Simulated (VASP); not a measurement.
All values below come from LDA (Ceperley-Alder, Perdew-Zunger), VASP's LDA PAW potentials (set 64) (plane waves; VASP 6.6.1).

Input for VASP

KPOINTS:
```
K-points
0
gamma
  9 9 9
0 0 0
```

### INCAR
```
! general
SYSTEM = LiC
PREC   = Accurate
ENCUT  = 520   ! plane-wave cut-off (eV)
LREAL  = .FALSE.
LASPH  = .TRUE.   ! aspherical one-centre terms

! electronic loop
EDIFF  = 1E-7   ! SCF stop (eV)
NELM   = 100   ! most electronic steps
ALGO   = Normal   ! blocked Davidson

! smearing
ISMEAR = -5   ! tetrahedra, Bloechl

! ions
ISIF   = 2

! output
LWAVE  = .FALSE.
LCHARG = .TRUE.
LORBIT = 11   ! lm-projected
NEDOS  = 601   ! DOS grid

! other
LEFG   = .TRUE.
```

**POSCAR**
```
LiC
1
   -1.7515309124     2.3698010018     2.5951355517
    1.7515309124    -2.3698010018     2.5951355517
    1.7515309124     2.3698010018    -2.5951355517
Li C
2 2
Direct
  0.7390656121   0.2390656121   0.5000000000
  0.2609343879   0.7609343879   0.5000000000
  0.8681251592   0.0000000000   0.8681251592
  0.1318748408   0.0000000000   0.1318748408
```

POTCAR, in this order: Li_sv C (LDA.64 set). Program: vasp_std.

### Question
What does the run give for the energy per atom (σ→0)?

### Answer

energy per atom (σ→0): -6.031 eV/atom

OSZICAR:
```
...
DAV:   8    -0.241320633273E+02    0.29273E-02   -0.17105E-01  3173   0.302E+00    0.416E-01
DAV:   9    -0.241248667191E+02    0.71966E-02   -0.33525E-02  3215   0.116E+00    0.139E-01
DAV:  10    -0.241251082280E+02   -0.24151E-03   -0.17211E-03  3655   0.335E-01    0.348E-02
DAV:  11    -0.241251109534E+02   -0.27254E-05   -0.11838E-04  3683   0.838E-02    0.126E-02
DAV:  12    -0.241251107879E+02    0.16551E-06   -0.86377E-06  3560   0.254E-02    0.396E-03
DAV:  13    -0.241251105519E+02    0.23597E-06   -0.15201E-06  3539   0.939E-03    0.149E-03
DAV:  14    -0.241251105716E+02   -0.19714E-07   -0.96469E-08  2311   0.288E-03
   1 F= -.24125111E+02 E0= -.24125111E+02  d E =0.000000E+00
```

The structure comes from a computed database's LiC entry (Immm); how it stands against other phases isn't given here. It was relaxed first, which changed the volume by -6 %.
